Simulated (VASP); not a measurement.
# Ta2SiO3 (P4/mmm) in VASP: notebook, part 2 of 2

VASP 6.6.1. The steps go on from the part before.

### 4 Relaxation of cell and atoms, PBE

This run uses another cell than the first one, of 14.52 Å³/atom, 0.976 times its volume.

INCAR

```
  PREC = Normal
  ENCUT = 520
  EDIFF = 1E-4
  ISMEAR = 0
  SIGMA = 0.15
  LREAL = False
  LASPH = True
  NELM = 60
  ALGO = Fast
  ISIF = 3
  LWAVE = False
  LCHARG = False
  GGA = PE
  IBRION = 2
  NSW = 24
  EDIFFG = -0.08
  KPAR = 2
```

KPOINTS

```
Automatic mesh
0
Gamma
  4 4 3
```

POSCAR

```
Ta2SiO3
1.0
    4.5327265000      0.0000000000      0.0000000000
   -2.2663632500      3.9254562900      0.0000000000
    0.0000000000      0.0000000000      4.8954197500
Ta Si O
2 1 3
Direct
    0.6666666700      0.3333333300      0.8011477000
    0.3333333300      0.6666666700      0.1988523000
    0.0000000000      0.0000000000      0.5000000000
    0.5000000000      0.5000000000      0.0000000000
    0.0000000000      0.5000000000      0.0000000000
    0.5000000000      0.0000000000      0.0000000000
```

On the command line:

```bash
$ cat potpaw_PBE.64/Ta_pv/POTCAR potpaw_PBE.64/Si/POTCAR potpaw_PBE.64/O/POTCAR > POTCAR
$ mpirun -np 2 vasp_std > vasp.out
```

Run time: 3.3 min. Hardware: 2 MPI ranks of Intel Xeon Platinum 8488C (Sapphire Rapids), shared host; peak memory 0.16 GiB.

It converged, with:

- Free energy: -51.1768 eV
- Relaxed volume: 16.34 Å³/atom
- Relaxed cell: a = 4.958 Å, b = 4.958 Å, c = 4.606 Å, α = 90.00°, β = 90.00°, γ = 120.00°
- Space group after relaxing (to 0.05 Å): P-3m1 (No. 164)
- Energy gained by relaxing: 1592.0 meV/atom
- Ionic steps: 19
- Pressure after relaxing: -0.1 GPa
- Largest force after relaxing: 0.040 eV/Å
- Band gap on the k mesh: none (metal or under the smearing width)

Forces in eV/Å, atoms in the order of the input:
```
Ta   0.000  0.000 -0.040
Ta   0.000  0.000  0.040
Si   0.000  0.000  0.000
O    0.000  0.000  0.000
O    0.000  0.000  0.000
O    0.000  0.000  0.000
```

Stress tensor (GPa, compression positive):
```
-0.05  0.00  0.00
 0.00 -0.05  0.00
 0.00  0.00 -0.23
```

The path:
```tsv
step	energy change (eV)	largest force (eV/Å)	pressure (GPa)	volume (Å³)
1	0.0000	28.2973	97.62	87.10
2	31.2668	0.2560	-37.37	252.97
3	15.4753	2.1672	-30.86	182.63
4	8.3892	3.4393	-32.37	153.24
5	-2.3278	7.3340	-30.73	117.08
6	-7.3430	6.8884	-17.31	101.35
7	-8.6561	3.3135	-0.33	94.05
8	-8.7352	1.3815	7.89	91.69
9	-8.7377	1.7872	6.30	92.10
10	-9.4862	0.1358	0.07	99.83
11	-9.5136	0.2087	-1.19	101.89
12	-9.5138	0.1557	-1.27	101.70
13	-9.5134	0.1241	-1.21	101.51
14	-9.5233	0.6496	1.32	99.97
15	-9.5234	0.6314	1.15	100.09
16	-9.5304	0.5004	0.87	99.83
17	-9.5453	0.2507	0.42	99.04
18	-9.5505	0.1918	-0.22	97.44
19	-9.5522	0.0402	-0.11	98.05
```

Final structure:
```
CELL_PARAMETERS angstrom
4.95812 0.00000 0.00000
-2.47906 4.29386 0.00000
0.00000 0.00000 4.60572
ATOMIC_POSITIONS crystal
Ta 0.66667 0.33333 0.73697
Ta 0.33333 0.66667 0.26303
Si 0.00000 0.00000 0.50000
O 0.50000 0.50000 0.00000
O 0.00000 0.50000 0.00000
O 0.50000 0.00000 0.00000
```

Levels at points of the mesh, in eV from the Fermi level:
```
           k point  band 18  band 19  band 20  band 21  band 22  band 23  band 24  band 25  band 26
(0.00, 0.00, 0.00)    -2.57    -2.26    -0.84    -0.84    -0.11    -0.11     0.56     1.11     2.01
(0.50, 0.00, 0.00)    -4.36    -2.64    -2.45    -1.85    -0.12     0.70     1.49     2.17     2.51
```

Caveat: the k mesh is coarse (spacing up to 0.43 Å⁻¹), so the values aren't converged; the relaxation stopped at a loose force limit of 0.08 eV/Å, so its end isn't a converged minimum. The run has no spin-orbit coupling, so splittings on Ta are missing.

### 5 Relaxation of cell and atoms, PBE

This run uses another cell than the first one, of 13.61 Å³/atom, 0.915 times its volume.

INCAR is that of step 4.

KPOINTS is that of step 4.

POSCAR

```
Ta2SiO3
1.0
    4.1184914200      0.0000000000      0.0000000000
    0.0000000000      4.1184914200      0.0000000000
    0.0000000000      0.0000000000      4.8145969900
Ta Si O
2 1 3
Direct
    0.5000000000      0.5000000000      0.0000000000
    0.0000000000      0.0000000000      0.0000000000
    0.5000000000      0.5000000000      0.5000000000
    0.0000000000      0.5000000000      0.5000000000
    0.5000000000      0.0000000000      0.5000000000
    0.0000000000      0.0000000000      0.5000000000
```

On the command line:

```bash
$ cat potpaw_PBE.64/Ta_pv/POTCAR potpaw_PBE.64/Si/POTCAR potpaw_PBE.64/O/POTCAR > POTCAR
$ mpirun -np 2 vasp_std > vasp.out
```

Wall time 25 s (2 MPI ranks of Intel Xeon Platinum 8488C (Sapphire Rapids), shared host); peak memory 0.15 GiB.

It converged, with:

* Free energy: -40.6264 eV
* Relaxed volume: 13.08 Å³/atom
* Relaxed cell: a = 3.857 Å, b = 3.857 Å, c = 5.276 Å, α = 90.00°, β = 90.00°, γ = 90.00°
* Space group after relaxing (to 0.05 Å): P4/mmm (No. 123)
* Energy gained by relaxing: 68.0 meV/atom
* Ionic steps: 5
* Pressure after relaxing: -0.2 GPa
* Band gap on the k mesh: none (metal or under the smearing width)

Stress tensor (GPa, compression positive):
```
-0.12  0.00  0.00
 0.00 -0.12  0.00
 0.00  0.00 -0.29
```

The path:
```tsv
step	energy change (eV)	largest force (eV/Å)	pressure (GPa)	volume (Å³)
1	0.0000	0.0000	-3.79	81.67
2	-0.2328	0.0000	1.40	77.85
3	-0.2760	0.0000	4.89	75.87
4	-0.4022	0.0000	0.62	77.89
5	-0.4078	0.0000	-0.18	78.50
```

Final structure:
```
Ta Si O
1.0
     3.85735    0.00000    0.00000
     0.00000    3.85735    0.00000
     0.00000    0.00000    5.27589
Ta Si O
2 1 3
Direct
  0.50000 0.50000 0.00000
  0.00000 0.00000 0.00000
  0.50000 0.50000 0.50000
  0.00000 0.50000 0.50000
  0.50000 0.00000 0.50000
  0.00000 0.00000 0.50000
```

Levels at points of the mesh, in eV from the Fermi level:
| k point | band 20 | band 21 | band 22 | band 23 | band 24 | band 25 |
| --- | --- | --- | --- | --- | --- | --- |
| (0.00, 0.00, 0.00) | -2.67 | -0.84 | -0.84 | 1.32 | 1.59 | 1.59 |
| (0.50, 0.00, 0.00) | -0.96 | 0.38 | 0.41 | 0.67 | 0.92 | 0.95 |
| (0.50, 0.50, 0.00) | -2.40 | -0.68 | -0.49 | -0.49 | -0.45 | 1.54 |

Caveat: the k mesh is coarse (spacing up to 0.44 Å⁻¹), so the values aren't converged; the relaxation stopped at a loose force limit of 0.08 eV/Å, so its end isn't a converged minimum. The run has no spin-orbit coupling, so splittings on Ta are missing.

### 6 Relaxation of cell and atoms, PBE

This run uses another cell than the first one, of 14.15 Å³/atom, 0.951 times its volume.

INCAR is that of step 5.

KPOINTS is that of step 5.

POSCAR

```
Ta2SiO3
1.0
    3.9080263800      0.0000000000      0.0000000000
    0.0000000000      3.9080263800      0.0000000000
    0.0000000000      0.0000000000      5.5583930500
Ta Si O
2 1 3
Direct
    0.5000000000      0.5000000000      0.0000000000
    0.5000000000      0.5000000000      0.5000000000
    0.0000000000      0.0000000000      0.5000000000
    0.5000000000      0.0000000000      0.5000000000
    0.0000000000      0.5000000000      0.5000000000
    0.0000000000      0.0000000000      0.0000000000
```

Potentials or basis: VASP PAW PBE potentials, release 64 (Ta_pv, Si, O).

On the command line:

```bash
$ cat potpaw_PBE.64/Ta_pv/POTCAR potpaw_PBE.64/Si/POTCAR potpaw_PBE.64/O/POTCAR > POTCAR
$ mpirun -np 2 vasp_std > vasp.out
```

Run time: 37 s. Hardware: 2 MPI ranks of Intel Xeon Platinum 8488C (Sapphire Rapids), shared host; peak memory 0.16 GiB.

It converged, with:

```yaml
Free_energy: -44.8916 eV
Relaxed_volume: 14.47 Å³/atom
Relaxed_cell: a = 4.127 Å, b = 4.127 Å, c = 5.097 Å, α = 90.00°, β = 90.00°, γ = 90.00°
Space_group_after_relaxing_to_0.05_Å: P4/mmm (No. 123)
Energy_gained_by_relaxing: 154.7 meV/atom
Ionic_steps: 7
Pressure_after_relaxing: 0.0 GPa
Band_gap_on_the_k_mesh: none (metal or under the smearing width)
```

Stress tensor (GPa, compression positive):
```
 0.09  0.00  0.00
 0.00  0.09  0.00
 0.00  0.00 -0.04
```

Step by step:
```csv
step,energy change (eV),largest force (eV/Å),pressure (GPa),volume (Å³)
1,0.0000,0.0000,11.71,84.89
2,-0.4285,0.0000,-13.55,97.61
3,-0.7101,0.0000,-6.06,92.35
4,-0.9251,0.0000,-1.12,87.46
5,-0.9251,0.0000,-1.06,87.37
6,-0.9268,0.0000,0.67,86.46
7,-0.9281,0.0000,0.05,86.82
```

Final structure:
```cif
data_structure
_symmetry_space_group_name_H-M 'P 1'
_symmetry_Int_Tables_number 1
_cell_length_a 4.1271
_cell_length_b 4.1271
_cell_length_c 5.0972
_cell_angle_alpha 90.000
_cell_angle_beta 90.000
_cell_angle_gamma 90.000
_cell_volume 86.82
loop_
_atom_site_label
_atom_site_type_symbol
_atom_site_fract_x
_atom_site_fract_y
_atom_site_fract_z
_atom_site_occupancy
Ta1 Ta 0.50000 0.50000 0.00000 1
Ta2 Ta 0.50000 0.50000 0.50000 1
Si1 Si 0.00000 0.00000 0.50000 1
O1 O 0.50000 0.00000 0.50000 1
O2 O 0.00000 0.50000 0.50000 1
O3 O 0.00000 0.00000 0.00000 1
```

Levels at points of the mesh, in eV from the Fermi level:
| k point | band 18 | band 19 | band 20 | band 21 | band 22 | band 23 | band 24 | band 25 | band 26 |
| --- | --- | --- | --- | --- | --- | --- | --- | --- | --- |
| (0.00, 0.00, 0.00) | -2.93 | -2.83 | -2.83 | -2.20 | -2.20 | -1.13 | -0.70 | -0.64 | 1.17 |
| (0.50, 0.00, 0.00) | -3.35 | -3.34 | -2.03 | -0.91 | -0.16 | 0.67 | 1.40 | 2.30 | 2.35 |
| (0.50, 0.50, 0.00) | -3.53 | -3.53 | -0.26 | -0.26 | 0.51 | 0.92 | 1.38 | 1.62 | 2.27 |

Caveat: the k mesh is coarse (spacing up to 0.40 Å⁻¹), so the values aren't converged; the relaxation stopped at a loose force limit of 0.08 eV/Å, so its end isn't a converged minimum. The run has no spin-orbit coupling, so splittings on Ta are missing.

### 7 Overview

| k mesh | gap on the mesh (eV) | pressure (GPa) | relaxed volume (Å³/atom) | largest force (eV/Å) |
| --- | --- | --- | --- | --- |
| 4 × 4 × 2 | none | 0.1 | 15.17 | 0.04 |
| 5 × 3 × 3 | none | 0.0 | 14.06 | 0.07 |
| 4 × 4 × 3 | none | 0.0 | 14.47 | - |

Alike in all rows: task relaxation of cell and atoms; level PBE; potentials or basis VASP PAW PBE potentials, release 64 (Ta_pv, Si, O); no spin polarisation; cell relaxed; cutoff (eV) 520; smearing gaussian 0.15 eV; the mesh is coarse, so values aren't converged.

Caveats: all runs use coarse meshes; the relaxation stopped at a loose force limit of 0.08 eV/Å, so its end isn't a converged minimum; the volume moved by over 15 % at a fixed basis, so the end points are rough (some runs).

Total energies depend on the potentials used, so only differences within one code and one set of settings carry meaning.
